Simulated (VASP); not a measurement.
These are PBEsol GGA, VASP's PBE PAW potentials (set 64) (plane waves; VASP 6.6.1) values and carry that method's errors.

VASP ran on this input.

**INCAR**
```
ALGO=Normal
EDIFF=1E-7
ENCUT=400
GGA=PS
ICHARG=11
ISMEAR=0
LASPH=.TRUE.
LCHARG=.FALSE.
LMAXMIX=4
LORBIT=11
LREAL=.FALSE.
LWAVE=.FALSE.
NELM=100
PREC=Accurate
SIGMA=0.05
SYSTEM=Nb
```

**POSCAR**
```
Nb
1
    2.8279170552     0.0000000000    -0.0000000000
   -1.4139585276     2.4490482923     0.0000000000
    0.0000000000     0.0000000000     5.1785122247
Nb
2
Direct
  0.3333330000   0.6666670000   0.2500000000
  0.6666670000   0.3333330000   0.7500000000
```

**KPOINTS**
```
k-points along high-symmetry lines
10
Line-mode
Reciprocal
  0.000000   0.000000   0.000000 ! GAMMA
  0.500000   0.000000   0.000000 ! M

  0.500000   0.000000   0.000000 ! M
  0.333333   0.333333   0.000000 ! K

  0.333333   0.333333   0.000000 ! K
  0.000000   0.000000   0.000000 ! GAMMA

  0.000000   0.000000   0.000000 ! GAMMA
  0.000000   0.000000   0.500000 ! A

  0.000000   0.000000   0.500000 ! A
  0.500000   0.000000   0.500000 ! L

  0.500000   0.000000   0.500000 ! L
  0.333333   0.333333   0.500000 ! H

  0.333333   0.333333   0.500000 ! H
  0.000000   0.000000   0.500000 ! A

  0.500000   0.000000   0.500000 ! L
  0.500000   0.000000   0.000000 ! M

  0.333333   0.333333   0.500000 ! H
  0.333333   0.333333   0.000000 ! K
```

POTCAR, in this order: Nb_sv (PBE.64 set). Program: vasp_std. Read from the step before: CHGCAR.

The resulting files:

**OUTCAR**
```
 ion  position               nearest neighbor table
   1  0.333  0.667  0.250-
   2  0.667  0.333  0.750-
  LATTYP: Found a hexagonal cell.
 ALAT       =     2.8279170552
 C/A-ratio  =     1.8312107900
 Subroutine PRICEL returns:
 Original cell was already a primitive cell.
 Subroutine GETGRP returns: Found 24 space group operations
The static configuration has the point symmetry D_3d.
 The point group associated with its full space group is D_6h.
The dynamic configuration has the point symmetry D_3d.
 Subroutine INISYM returns: Found 24 space group operations
   k-points           NKPTS =     90   k-points in BZ     NKDIM =     90   number of bands    NBANDS=     17
   number of dos      NEDOS =    301   number of ions     NIONS =      2
   total plane-waves  NPLWV =  11664
   dimension x,y,z NGX =    18 NGY =   18 NGZ =   36
   dimension x,y,z NGXF=    36 NGYF=   36 NGZF=   72
   ions per type =               2
   PREC   = accura    normal or accurate (medium, high low for compatibility)
   ISTART =      0    job   : 0-new  1-cont  2-samecut
   ICHARG =     11    charge: 1-file 2-atom 10-const
   ISPIN  =      1    spin polarized calculation?
   LNONCOLLINEAR =      F non collinear calculations
   LSORBIT =      F    spin-orbit coupling
   INIWAV =      1    electr: 0-lowe 1-rand  2-diag
   ENCUT  =  400.0 eV  29.40 Ry    5.42 a.u.   4.61  4.61  8.44*2*pi/ulx,y,z
   NELM   =    100;   NELMIN=  2; NELMDL= -5     # of ELM steps
   EDIFF  = 0.1E-06   stopping-criterion for ELM
   LREAL  =      F    real-space projection
   NLSPLINE    = F    spline interpolate recip. space projectors
   LMAXMIX     =    4 max onsite mixed and CHGCAR
   VOSKOWN=      0    Vosko Wilk Nusair interpolation
   EDIFFG = 0.1E-05   stopping-criterion for IOM
   NSW    =      0    number of steps for IOM
   NBLOCK =      1;   KBLOCK =      1    inner block; outer block
   IBRION =     -1    ionic relax: 0-MD 1-quasi-New 2-CG
   NFREE  =      0    steps in history (QN), initial steepest desc. (CG)
   ISIF   =      2    stress and relaxation
   ISYM   =      2    0-nonsym 1-usesym 2-fastsym
...
```

**OSZICAR**
```
       N       E                     dE             d eps       ncg     rms          rms(c)
DAV:   1     0.253963650440E+03    0.25396E+03   -0.13923E+04  3068   0.134E+03
DAV:   2    -0.326901946692E+01   -0.25723E+03   -0.25423E+03  3846   0.526E+02
DAV:   3    -0.205141047273E+02   -0.17245E+02   -0.16824E+02  5784   0.971E+01
DAV:   4    -0.211589781303E+02   -0.64487E+00   -0.64046E+00  3905   0.173E+01
DAV:   5    -0.211915205503E+02   -0.32542E-01   -0.32382E-01  4935   0.349E+00
DAV:   6    -0.211923876163E+02   -0.86707E-03   -0.85874E-03  3963   0.477E-01
DAV:   7    -0.211924190006E+02   -0.31384E-04   -0.31253E-04  5288   0.825E-02
DAV:   8    -0.211924202144E+02   -0.12138E-05   -0.12127E-05  4021   0.110E-02
DAV:   9    -0.211924202699E+02   -0.55438E-07   -0.56740E-07  3594   0.207E-03
   1 F= -.21192420E+02 E0= -.21189837E+02  d E =-.516705E-02
```

OUTCAR:
```
 val. band max:       11.7101719407   @ k =   0.0370   0.0370   0.0000

 cond. band min:      11.7382349670   @ k =   0.0741   0.0741   0.0000



 k-point     1 :       0.0000    0.0000    0.0000
  band No.  band energies     occupation
      1     -43.1301      2.00000
      2     -42.9837      2.00000
      3     -19.7074      2.00000
      4     -18.6515      2.00000
      5     -18.3978      2.00000
      6     -18.3978      2.00000
      7     -18.3052      2.00000
      8     -18.3052      2.00000
      9       5.1689      2.00000
     10       7.4635      2.00000
     11      10.4066      2.00000
     12      11.7875      0.10808
     13      11.7875      0.10805
     14      12.0034      0.00000
     15      12.2507      0.00000
     16      12.2507      0.00000
     17      14.1674      0.00000

 k-point     2 :       0.0556    0.0000    0.0000
  band No.  band energies     occupation
      1     -43.1221      2.00000
      2     -42.9775      2.00000
      3     -19.6935      2.00000
      4     -18.6517      2.00000
      5     -18.4453      2.00000
      6     -18.4103      2.00000
      7     -18.3533      2.00000
      8     -18.3138      2.00000
      9       5.2865      2.00000
     10       7.5859      2.00000
     11      10.4523      2.00000
     12      11.6881      1.77093
     13      11.7790      0.17181
     14      11.8994      0.00000
     15      12.1408      0.00000
     16      12.3598      0.00000
     17      14.0416      0.00000

 k-point     3 :       0.1111    0.0000    0.0000
  band No.  band energies     occupation
      1     -43.0988      2.00000
      2     -42.9599      2.00000
      3     -19.6529      2.00000
      4     -18.6529      2.00000
      5     -18.5810      2.00000
      6     -18.4894      2.00000
      7     -18.4456      2.00000
      8     -18.3391      2.00000
      9       5.6245      2.00000
     10       7.9259      2.00000
     11      10.5278      2.00000
     12      11.2315      2.00000
...
```

The density is held fixed in this step, so its total energy and stress have no physical meaning. This crystal is a metal: the "val. band max" and "cond. band min" are only the levels next to the Fermi level at the sampled points, not the edges of a gap. The Fermi level and occupations here come from the points on the path, not from a uniform mesh.

The structure was generated: Nb was put into the hcp type (P6_3/mmc), which need not be its known phase. It was relaxed first.
